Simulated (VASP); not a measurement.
Method: r2SCAN meta-GGA, VASP's PBE PAW potentials (set 64) (plane waves; VASP 6.6.1). For the first row: Run with 400 eV cut-off, 13×13×13 Γ-centred mesh, tetrahedra with Blöchl corrections, potentials Si Hf_pv.

| system | energy (eV/atom) |
|---|---|
| HfSi (relaxed from the rocksalt structure, space group Fm-3m) | -27.5634 |
| Si (diamond) | -8.7749 |
| Hf (hcp) | -45.1517 |

The rocksalt cell is hypothetical: real HfSi is orthorhombic. The references are the elements' solids at the same level; no temperature or zero-point terms are added.

Q: What is the formation energy per atom of HfSi in this hypothetical rocksalt structure?

A: The references average (1×(-8.7749) + 1×(-45.1517))/2 = -26.9633 eV, so the formation energy is -27.5634 − (-26.9633) = -0.600 eV/atom.
